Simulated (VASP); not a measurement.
These are RPBE GGA, VASP's PBE PAW potentials (set 64) (plane waves; VASP 6.6.1) values and carry that method's errors.

Input for VASP

INCAR:
```
ALGO  =  Normal
EDIFF  =  1E-7
ENCUT  =  520
GGA  =  RP
ISIF  =  2
ISMEAR  =  0
LASPH  =  T
LCHARG  =  F
LMAXMIX  =  4
LREAL  =  F
LWAVE  =  F
NELM  =  100
PREC  =  Accurate
SIGMA  =  0.05
SYSTEM  =  InP
```

POSCAR:
```
InP
1
    0.0000000000     3.0371992577     3.0371992577
    3.0371992577     0.0000000000     3.0371992577
    3.0371992577     3.0371992577     0.0000000000
In P
1 1
Direct
  0.0000000000   0.0000000000   0.0000000000
  0.2500000000   0.2500000000   0.2500000000
```

### KPOINTS
```
Automatic mesh
0
Gamma
8 8 8
0 0 0
```

POTCAR, in this order: In_d P (PBE.64 set). Program: vasp_std.

Problem. What will the output report for the number of irreducible k-points (NKPTS), largest plane-wave count, number of space-group operations, FFT grid (NGX, NGY, NGZ)?

Solution. 
```
Quantity                                      Result
--------------------------------------  ------------
number of irreducible k-points (NKPTS)            29
largest plane-wave count                        1540
number of space-group operations                  24
FFT grid (NGX, NGY, NGZ)                32 × 32 × 32
```

The compound is InP in the zinc blende structure. This cell is one point of a volume scan, at 1.03 of the reference volume.
